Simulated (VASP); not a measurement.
Output of a VASP run:

### OSZICAR
```
       N       E                     dE             d eps       ncg     rms          rms(c)
DAV:   1     0.458800409977E+02    0.45880E+02   -0.63659E+03   400   0.134E+03
DAV:   2    -0.590905479881E+01   -0.51789E+02   -0.48876E+02   510   0.216E+02
DAV:   3    -0.119484945428E+02   -0.60394E+01   -0.60234E+01   666   0.614E+01
DAV:   4    -0.122931586348E+02   -0.34466E+00   -0.34411E+00   636   0.152E+01
DAV:   5    -0.122996446586E+02   -0.64860E-02   -0.64856E-02   584   0.204E+00    0.386E+00
DAV:   6    -0.119990181340E+02    0.30063E+00   -0.67730E-01   428   0.374E+00    0.295E+00
DAV:   7    -0.119847935557E+02    0.14225E-01   -0.20161E-01   566   0.221E+00    0.178E+00
DAV:   8    -0.119957942761E+02   -0.11001E-01   -0.33253E-02   516   0.130E+00    0.555E-01
DAV:   9    -0.119950446163E+02    0.74966E-03   -0.25982E-03   528   0.286E-01    0.205E-01
DAV:  10    -0.119956988438E+02   -0.65423E-03   -0.14322E-03   434   0.233E-01    0.117E-01
DAV:  11    -0.119956841002E+02    0.14744E-04   -0.78282E-05   578   0.621E-02    0.311E-02
DAV:  12    -0.119956889973E+02   -0.48971E-05   -0.11706E-05   444   0.229E-02    0.494E-03
DAV:  13    -0.119956887588E+02    0.23853E-06   -0.84248E-07   440   0.673E-03
   1 F= -.10547956E+02 E0= -.10547956E+02  d E =-.105480E+02
       N       E                     dE             d eps       ncg     rms          rms(c)
DAV:   1    -0.121425478473E+02   -0.14686E+00   -0.35916E+00   410   0.150E+01    0.363E+00
DAV:   2    -0.119945444697E+02    0.14800E+00   -0.51499E-01   498   0.582E+00    0.149E+00
DAV:   3    -0.119685012783E+02    0.26043E-01   -0.88058E-02   424   0.181E+00    0.941E-01
DAV:   4    -0.119665037074E+02    0.19976E-02   -0.49128E-03   654   0.522E-01    0.439E-01
DAV:   5    -0.119660307884E+02    0.47292E-03   -0.16039E-03   738   0.270E-01    0.163E-01
DAV:   6    -0.119659999777E+02    0.30811E-04   -0.83930E-05   502   0.975E-02    0.644E-02
DAV:   7    -0.119659989720E+02    0.10057E-05   -0.22492E-05   566   0.340E-02    0.951E-03
DAV:   8    -0.119659989626E+02    0.94128E-08   -0.48050E-07   236   0.874E-03
   2 F= -.10618901E+02 E0= -.10618901E+02  d E =-.709454E-01
       N       E                     dE             d eps       ncg     rms          rms(c)
DAV:   1    -0.119623158750E+02    0.36831E-02   -0.57638E-01   410   0.599E+00    0.142E+00
DAV:   2    -0.119391814601E+02    0.23134E-01   -0.86707E-02   488   0.232E+00    0.606E-01
DAV:   3    -0.119348324772E+02    0.43490E-02   -0.14681E-02   430   0.768E-01    0.364E-01
DAV:   4    -0.119345121397E+02    0.32034E-03   -0.75075E-04   640   0.207E-01    0.172E-01
DAV:   5    -0.119344422484E+02    0.69891E-04   -0.25231E-04   746   0.111E-01    0.648E-02
DAV:   6    -0.119344353428E+02    0.69055E-05   -0.15153E-05   494   0.433E-02    0.258E-02
DAV:   7    -0.119344349393E+02    0.40354E-06   -0.41604E-06   474   0.158E-02
   3 F= -.10626300E+02 E0= -.10626300E+02  d E =-.783440E-01
```

File OUTCAR:
```
------------------------ aborting loop because EDIFF is reached ----------------------------------------
  FORCE on cell =-STRESS in cart. coord.  units (eV):
  Direction    XX          YY          ZZ          XY          YZ          ZX
  --------------------------------------------------------------------------------------
  Total        1.2799690      1.2799690      1.2799690      0.0000000      0.0000000      0.0000000
  in kB       48.9234333     48.9234333     48.9234333      0.0000000      0.0000000      0.0000000
  external PRESSURE =      -1.0765667 kB  Pullay stress =      50.0000000 kB
  volume of cell :       41.92
      direct lattice vectors                 reciprocal lattice vectors
    -0.000000000  2.757111758  2.757111758    -0.181349196  0.181349196  0.181349196
     2.757111758 -0.000000000  2.757111758     0.181349196 -0.181349196  0.181349196
     2.757111758  2.757111758 -0.000000000     0.181349196  0.181349196 -0.181349196
 POSITION                                       TOTAL-FORCE (eV/Angst)
 -----------------------------------------------------------------------------------
      1.37856      1.37856      1.37856         0.000000      0.000000      0.000000
      4.13567      4.13567      4.13567        -0.000000      0.000000     -0.000000
      0.00000      0.00000      0.00000        -0.000000     -0.000000     -0.000000
 -----------------------------------------------------------------------------------
    total drift:                                0.000000      0.000000      0.000000
  FREE ENERGIE OF THE ION-ELECTRON SYSTEM (eV)
  ---------------------------------------------------
  free  energy   TOTEN  =       -11.9344349393 eV

  energy  without entropy=      -11.9344349393  energy(sigma->0) =      -11.93443494
  enthalpy is  TOTEN    =       -10.6263000501 eV   P V=        1.3081348892

 reached required accuracy - stopping structural energy minimisation
```
(Selected blocks of OUTCAR.)

**POSCAR**
```
Li2S
1
    0.0000000000     2.8518914628     2.8518914628
    2.8518914628     0.0000000000     2.8518914628
    2.8518914628     2.8518914628     0.0000000000
Li S
2 1
Direct
  0.2500000000   0.2500000000   0.2500000000
  0.7500000000   0.7500000000   0.7500000000
  0.0000000000   0.0000000000   0.0000000000
```

**Question.** Reconstruct the remaining input files.

**Answer.** One answer among several that fit: the input of the run itself, PBE GGA, plane waves, VASP's PBE PAW potentials (set 64).

INCAR:
```
LREAL=F
LCHARG=F
SYSTEM=Li2S
GGA=PE   ! PBE
ISMEAR=0   ! Gaussian
LASPH=T
LWAVE=F
NELM=100
EDIFFG=-0.02   ! ionic stop
NSW=40
PSTRESS=50   ! kbar
SIGMA=0.05   ! width (eV)
ISIF=3   ! ions, shape and volume
EDIFF=1E-6   ! SCF stop (eV)
ALGO=Normal   ! blocked Davidson
PREC=Accurate
ENCUT=620   ! plane-wave cut-off (eV)
IBRION=2   ! conjugate gradients
```

KPOINTS:
```
kpoints
0
gamma
7 7 7
```

POTCAR, in this order: Li_sv S (PBE.64 set). Program: vasp_std.

Energy and stress use the plane-wave basis of the starting cell.

The compound is Li2S in the antifluorite structure. This run relaxes it under an external pressure of 5 GPa. Symmetry was kept, so distortions that lower it aren't found.
